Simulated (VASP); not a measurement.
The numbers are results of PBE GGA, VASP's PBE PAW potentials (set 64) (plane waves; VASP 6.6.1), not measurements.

VASP ran on this input.

### INCAR
```
! general
SYSTEM  = Ag
PREC    = Accurate
ENCUT   = 400   ! plane-wave cut-off (eV)
LREAL   = .FALSE.
LASPH   = .TRUE.
NELECT  = 11.5

! electronic loop
EDIFF   = 1E-6
NELM    = 100   ! most electronic steps
ALGO    = Normal   ! blocked Davidson
LMAXMIX = 4   ! l cut-off of mixed one-centre charges

! smearing
ISMEAR  = 0
SIGMA   = 0.05   ! width (eV)

! functional
GGA     = PE   ! PBE

! ions
ISIF    = 2   ! forces and stress, cell fixed

! output
LWAVE   = .FALSE.
LCHARG  = .FALSE.
```

**POSCAR**
```
Ag
2.9055670
  0.0000000000   0.7225016666   0.6913690168
  0.7187206490   0.0000000000   0.6913690168
  0.7187206490   0.7225016666   0.0000000000
Ag
1
Cartesian
  0.0000000000   0.0000000000   0.0000000000
```

**KPOINTS**
```
Automatic mesh
0
Gamma
14 14 14
0 0 0
```

POTCAR, in this order: Ag (PBE.64 set). Program: vasp_std.

**Question.** What will the output report for the number of irreducible k-points (NKPTS), number of bands (NBANDS), largest plane-wave count, number of space-group operations, FFT grid (NGX, NGY, NGZ)?

**Answer.** 
| Item | Result |
|---|---|
| number of irreducible k-points (NKPTS) | 428 |
| number of bands (NBANDS) | 10 |
| largest plane-wave count | 338 |
| number of space-group operations | 8 |
| FFT grid (NGX, NGY, NGZ) | 20 × 20 × 20 |

The crystal is fcc Ag with its lattice strained to face-centred orthorhombic (Fmmm), which leaves 8 space-group operations. The cell was not relaxed at this level, and it carries an extra half electron (charge −0.5). The run is one of a series of settings (ISMEAR = 0, NELECT = 11.5, SIGMA = 0.05 against the base run), some of them coarse on purpose.
